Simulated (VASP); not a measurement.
OSZICAR of a VASP run on CdI$_{2}$ (space group P-3m1):

File OSZICAR:
```
       N       E                     dE             d eps       ncg     rms          rms(c)
DAV:   1     0.140174557310E+03    0.14017E+03   -0.92455E+03    34   0.832E+02
DAV:   2     0.762717277681E+01   -0.13255E+03   -0.13111E+03    50   0.233E+02
DAV:   3     0.224668465417E+01   -0.53805E+01   -0.53763E+01    36   0.509E+01
DAV:   4     0.217113114929E+01   -0.75554E-01   -0.75552E-01    43   0.580E+00
DAV:   5     0.217070328104E+01   -0.42787E-03   -0.42787E-03    43   0.421E-01    0.855E+00
DAV:   6     0.353820083911E+01    0.13675E+01   -0.31062E+00    34   0.163E+01    0.901E+00
DAV:   7     0.364553354389E+01    0.10733E+00   -0.69573E-01    34   0.480E+00    0.562E+00
DAV:   8     0.361545661697E+01   -0.30077E-01   -0.83178E-02    34   0.250E+00    0.104E+00
DAV:   9     0.360822127357E+01   -0.72353E-02   -0.12087E-02    42   0.846E-01    0.260E-01
DAV:  10     0.360736706182E+01   -0.85421E-03   -0.13788E-03    34   0.269E-01    0.126E-01
DAV:  11     0.360723721672E+01   -0.12985E-03   -0.10481E-04    42   0.767E-02    0.236E-02
DAV:  12     0.360718050421E+01   -0.56713E-04   -0.42565E-05    34   0.555E-02    0.117E-02
DAV:  13     0.360717690194E+01   -0.36023E-05   -0.27457E-06    42   0.107E-02    0.411E-03
DAV:  14     0.360717581471E+01   -0.10872E-05   -0.91029E-07    33   0.620E-03    0.176E-03
DAV:  15     0.360717585404E+01    0.39335E-07   -0.13782E-07    17   0.272E-03
   1 F= 0.36071759E+01 E0= 0.36071759E+01  d E =-.352012E-09
```

Which electronic solver shows in the log?

It is blocked Davidson (ALGO = Normal, or the opening steps of other solvers). The INCAR had ALGO = Normal.

Can the final energy be trusted as converged?

Only in the self-consistency loop, not in the k-mesh: the Γ point alone is far too coarse for this three-atom cell, so the total energy is not a usable value for CdI$_{2}$. The loop stopped with EDIFF = 1E-6, NELM = 100 (PBEsol GGA, plane waves, VASP's PBE PAW potentials (set 64)).

The structure is a typed CdI2 crystal (P-3m1). The cell was not relaxed at this level. The k-mesh is coarse (spacing up to 1.75 per Å, 2π included), so the numbers are not converged in it. The run is one of a series of settings (KPOINTS 1×1×1 Γ-centred mesh against the base run), some of them coarse on purpose.
